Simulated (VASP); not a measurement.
OSZICAR of a VASP run on NaBr (rock salt):

### OSZICAR
```
       N       E                     dE             d eps       ncg     rms          rms(c)
DAV:   1     0.894066688168E+02    0.89407E+02   -0.71181E+03   446   0.121E+03
DAV:   2     0.166530699301E+01   -0.87741E+02   -0.82257E+02   495   0.260E+02
DAV:   3    -0.631971591795E+01   -0.79850E+01   -0.79429E+01   535   0.786E+01
DAV:   4    -0.648824479121E+01   -0.16853E+00   -0.16840E+00   485   0.122E+01
DAV:   5    -0.649090054241E+01   -0.26558E-02   -0.26556E-02   520   0.153E+00    0.154E+00
DAV:   6    -0.638380181035E+01    0.10710E+00   -0.17123E-01   500   0.332E+00    0.892E-01
DAV:   7    -0.637166121445E+01    0.12141E-01   -0.72785E-02   545   0.199E+00    0.497E-01
DAV:   8    -0.637388979787E+01   -0.22286E-02   -0.49950E-03   476   0.792E-01    0.111E-01
DAV:   9    -0.637384396870E+01    0.45829E-04   -0.11112E-04   515   0.114E-01    0.530E-02
DAV:  10    -0.637387139543E+01   -0.27427E-04   -0.60213E-05   485   0.739E-02    0.720E-03
DAV:  11    -0.637387075068E+01    0.64475E-06   -0.48222E-06   500   0.236E-02
   1 F= -.63738708E+01 E0= -.63738708E+01  d E =-.637387E+01
       N       E                     dE             d eps       ncg     rms          rms(c)
DAV:   1    -0.638234299496E+01   -0.84716E-02   -0.17202E-01   494   0.631E+00    0.513E-01
DAV:   2    -0.637626182200E+01    0.60812E-02   -0.85261E-03   494   0.107E+00    0.236E-01
DAV:   3    -0.637493599828E+01    0.13258E-02   -0.34132E-03   497   0.651E-01    0.796E-02
DAV:   4    -0.637485315425E+01    0.82844E-04   -0.10018E-04   440   0.108E-01    0.831E-03
DAV:   5    -0.637484973148E+01    0.34228E-05   -0.12014E-05   476   0.297E-02    0.637E-03
DAV:   6    -0.637484975747E+01   -0.25988E-07   -0.48004E-07   250   0.113E-02
   2 F= -.63748498E+01 E0= -.63748498E+01  d E =-.979007E-03
       N       E                     dE             d eps       ncg     rms          rms(c)
DAV:   1    -0.638178075909E+01   -0.69310E-02   -0.15156E-01   494   0.594E+00    0.481E-01
DAV:   2    -0.637643639869E+01    0.53444E-02   -0.74615E-03   494   0.101E+00    0.221E-01
DAV:   3    -0.637526684967E+01    0.11695E-02   -0.30155E-03   494   0.613E-01    0.746E-02
DAV:   4    -0.637519529688E+01    0.71553E-04   -0.89484E-05   440   0.103E-01    0.788E-03
DAV:   5    -0.637519209890E+01    0.31980E-05   -0.10796E-05   464   0.286E-02    0.595E-03
DAV:   6    -0.637519213492E+01   -0.36028E-07   -0.42878E-07   244   0.107E-02
   3 F= -.63751921E+01 E0= -.63751921E+01  d E =-.132138E-02
```

Problem. Which electronic solver shows in the log?

Solution. It is blocked Davidson (ALGO = Normal, or the opening steps of other solvers). The INCAR had ALGO = Normal.

Problem. Can the final energy be trusted as converged?

Solution. The run converged. It stopped with EDIFF = 1E-6, NELM = 100, NSW = 60 and EDIFFG = -0.01 after 3 ionic steps (PBEsol GGA, plane waves, VASP's PBE PAW potentials (set 64)).

The compound is NaBr in the rock salt structure. This run relaxes it. Symmetry was kept, so distortions that lower it aren't found.
